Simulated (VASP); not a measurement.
Calculation: PBE0 hybrid, VASP's PBE PAW potentials (set 64) (plane waves; VASP).

The input files of a VASP run:

INCAR:
```
SYSTEM = HgS
PREC = Accurate
ENCUT = 520
EDIFF = 1E-6
NELM = 60
ALGO = Normal
LREAL = .FALSE.
LASPH = .TRUE.
ISMEAR = 0
SIGMA = 0.05
GGA = PE
AEXX = 0.25
HFRCUT = -1
LHFCALC = .TRUE.
PRECFOCK = Fast
ISYM = 3
LMAXMIX = 6
LWAVE = .FALSE.
LCHARG = .FALSE.
ISIF = 2
```

File POSCAR:
```
HgS
1
    0.0000000000     3.0299798774     3.0299798774
    3.0299798774     0.0000000000     3.0299798774
    3.0299798774     3.0299798774     0.0000000000
Hg S
1 1
Direct
  0.0000000000   0.0000000000   0.0000000000
  0.2500000000   0.2500000000   0.2500000000
```

### KPOINTS
```
Automatic mesh
0
Gamma
6 6 6
0 0 0
```

POTCAR, in this order: Hg S (PBE.64 set). Program: vasp_std. Read from the step before: WAVECAR.

What VASP printed:

File OUTCAR:
```
 ion  position               nearest neighbor table
   1  0.000  0.000  0.000-   2 2.62   2 2.62   2 2.62   2 2.62
   2  0.250  0.250  0.250-   1 2.62   1 2.62   1 2.62   1 2.62
  LATTYP: Found a face centered cubic cell.
 ALAT       =     6.0599597548
 Subroutine PRICEL returns:
 Original cell was already a primitive cell.
 Subroutine GETGRP returns: Found 24 space group operations
The static configuration has the point symmetry T_d .
The dynamic configuration has the point symmetry T_d .
 Subroutine INISYM returns: Found 24 space group operations
 Subroutine IBZKPT returns following result:
 Found     16 irreducible k-points:

 Following reciprocal coordinates:
            Coordinates               Weight
  0.000000  0.000000  0.000000      1.000000
  0.166667  0.000000  0.000000      8.000000
  0.333333  0.000000  0.000000      8.000000
  0.500000  0.000000  0.000000      4.000000
  0.166667  0.166667  0.000000      6.000000
  0.333333  0.166667  0.000000     24.000000
  0.500000  0.166667  0.000000     24.000000
 -0.333333  0.166667  0.000000     24.000000
 -0.166667  0.166667  0.000000     12.000000
  0.333333  0.333333  0.000000      6.000000
  0.500000  0.333333  0.000000     24.000000
 -0.333333  0.333333  0.000000     12.000000
  0.500000  0.500000  0.000000      3.000000
  0.500000  0.333333  0.166667     24.000000
 -0.333333  0.333333  0.166667     24.000000
 -0.333333  0.500000  0.166667     12.000000
 Subroutine IBZKPT_HF returns following result:
   k-points           NKPTS =     16   k-points in BZ     NKDIM =    216   number of bands    NBANDS=     13
   number of dos      NEDOS =    301   number of ions     NIONS =      2
   total plane-waves  NPLWV =  32768
   dimension x,y,z NGX =    32 NGY =   32 NGZ =   32
   dimension x,y,z NGXF=    64 NGYF=   64 NGZF=   64
   ions per type =               1   1
   PREC   = accura    normal or accurate (medium, high low for compatibility)
   ISTART =      1    job   : 0-new  1-cont  2-samecut
   ICHARG =      0    charge: 1-file 2-atom 10-const
   ISPIN  =      1    spin polarized calculation?
   LNONCOLLINEAR =      F non collinear calculations
   LSORBIT =      F    spin-orbit coupling
   INIWAV =      1    electr: 0-lowe 1-rand  2-diag
   ENCUT  =  520.0 eV  38.22 Ry    6.18 a.u.   7.97  7.97  7.97*2*pi/ulx,y,z
   NELM   =     60;   NELMIN=  2; NELMDL=  0     # of ELM steps
   EDIFF  = 0.1E-05   stopping-criterion for ELM
   LREAL  =      F    real-space projection
   NLSPLINE    = F    spline interpolate recip. space projectors
   LMAXMIX     =    6 max onsite mixed and CHGCAR
   VOSKOWN=      0    Vosko Wilk Nusair interpolation
   EDIFFG = 0.1E-04   stopping-criterion for IOM
   NSW    =      0    number of steps for IOM
   NBLOCK =      1;   KBLOCK =      1    inner block; outer block
   IBRION =     -1    ionic relax: 0-MD 1-quasi-New 2-CG
   NFREE  =      0    steps in history (QN), initial steepest desc. (CG)
   ISIF   =      2    stress and relaxation
   ISYM   =      3    0-nonsym 1-usesym 2-fastsym
   TEIN   =    0.0    initial temperature
   TEBEG  =    0.0;   TEEND  =   0.0 temperature during run
   SMASS  =  -3.00    Nose mass-parameter (am)
   PSTRESS=    0.0 pullay stress
   NELECT =      18.0000    total number of electrons
   EFERMI =   0.00;   METHOD = LEGACY
   ISMEAR =     0;   SIGMA  =   0.05  broadening in eV -4-tet -1-fermi 0-gaus
   IALGO  =     38    algorithm
   LDIAG  =      T    sub-space diagonalisation (order eigenvalues)
   IMIX   =      1    mixing-type and parameters
     AMIX     =   0.40;   BMIX     =  1.00
     AMIX_MAG =   1.60;   BMIX_MAG =  1.00
     AMIN     =   0.10
   GGA     = PE    functional components
   VOSKOWN =     0    Vosko Wilk Nusair interpolation
...
```

OSZICAR:
```
       N       E                     dE             d eps       ncg     rms          rms(c)
DAV:   1    -0.637101788910E+01   -0.63710E+01   -0.42283E-01   426   0.807E+00    0.230E+00
DAV:   2    -0.638591084571E+01   -0.14893E-01   -0.45576E-02   466   0.238E+00    0.133E+00
DAV:   3    -0.638449644823E+01    0.14144E-02   -0.49069E-03   481   0.806E-01    0.808E-01
DAV:   4    -0.638404505072E+01    0.45140E-03   -0.78829E-04   461   0.275E-01    0.480E-01
DAV:   5    -0.638397017859E+01    0.74872E-04   -0.16776E-04   441   0.115E-01    0.292E-01
DAV:   6    -0.638395162027E+01    0.18558E-04   -0.26291E-05   441   0.501E-02    0.176E-01
DAV:   7    -0.638394250809E+01    0.91122E-05   -0.55692E-06   436   0.236E-02    0.105E-01
DAV:   8    -0.638393982839E+01    0.26797E-05   -0.29990E-06   436   0.143E-02    0.634E-02
DAV:   9    -0.638393939050E+01    0.43790E-06   -0.88682E-07   298   0.798E-03
   1 F= -.63839394E+01 E0= -.63839394E+01  d E =-.151596E-12
```

**OUTCAR**
```
------------------------ aborting loop because EDIFF is reached ----------------------------------------
  FORCE on cell =-STRESS in cart. coord.  units (eV):
  Direction    XX          YY          ZZ          XY          YZ          ZX
  --------------------------------------------------------------------------------------
  Total       -1.2042327     -1.2042327     -1.2042327      0.0000000      0.0000000      0.0000000
  in kB      -34.6794144    -34.6794144    -34.6794144      0.0000000      0.0000000      0.0000000
  external PRESSURE =     -34.6794144 kB  Pullay stress =       0.0000000 kB
  volume of cell :       55.64
      direct lattice vectors                 reciprocal lattice vectors
     0.000000000  3.029979877  3.029979877    -0.165017598  0.165017598  0.165017598
     3.029979877  0.000000000  3.029979877     0.165017598 -0.165017598  0.165017598
     3.029979877  3.029979877  0.000000000     0.165017598  0.165017598 -0.165017598
  FREE ENERGIE OF THE ION-ELECTRON SYSTEM (eV)
  ---------------------------------------------------
  free  energy   TOTEN  =        -6.3839393905 eV

  energy  without entropy=       -6.3839393905  energy(sigma->0) =       -6.38393939

  exchange ACFDT corr.  =         0.00000000  see jH, gK, PRB 81, 115126
```
(Selected blocks of OUTCAR.)

### OUTCAR
```
 val. band max:        0.2062380388   @ k =   0.0000   0.0000   0.0000

 cond. band min:       1.0385076374   @ k =   0.0000   0.0000   0.0000


 Fermi energy:         0.4390079223

 k-point     1 :       0.0000    0.0000    0.0000
  band No.  band energies     occupation
      1     -13.6444      2.00000
      2      -7.3437      2.00000
      3      -7.3437      2.00000
      4      -7.3437      2.00000
      5      -6.6284      2.00000
      6      -6.6284      2.00000
      7       0.2062      2.00000
      8       0.2062      2.00000
      9       0.2062      2.00000
     10       1.0385      0.00000
     11       8.0928      0.00000
     12       8.0928      0.00000
     13       8.0928      0.00000

 k-point     2 :       0.1667    0.0000    0.0000
  band No.  band energies     occupation
      1     -13.5316      2.00000
      2      -7.2927      2.00000
      3      -7.2927      2.00000
      4      -7.2579      2.00000
      5      -6.6303      2.00000
      6      -6.6303      2.00000
      7      -1.6844      2.00000
      8      -0.0336      2.00000
      9      -0.0336      2.00000
     10       2.5443      0.00000
     11       7.5142      0.00000
     12       8.4143      0.00000
     13       8.4143      0.00000

 k-point     3 :       0.3333    0.0000    0.0000
  band No.  band energies     occupation
      1     -13.2985      2.00000
      2      -7.2053      2.00000
      3      -7.2053      2.00000
      4      -6.8654      2.00000
      5      -6.6076      2.00000
      6      -6.6076      2.00000
      7      -3.7510      2.00000
      8      -0.4764      2.00000
      9      -0.4764      2.00000
     10       3.2702      0.00000
     11       7.9576      0.00000
     12       8.7609      0.00000
     13       8.7609      0.00000

 k-point     4 :       0.5000    0.0000    0.0000
  band No.  band energies     occupation
      1     -13.1770      2.00000
      2      -7.1730      2.00000
      3      -7.1730      2.00000
...
```

Unless said otherwise, spin-orbit coupling is left out, though it shifts the bands of the heavy elements here.

The compound is HgS in the zinc blende structure, metacinnabar; cinnabar is the stable form. This cell is one point of a volume scan, at 1.03 of the reference volume. The cell's shape comes from a PBE relaxation.
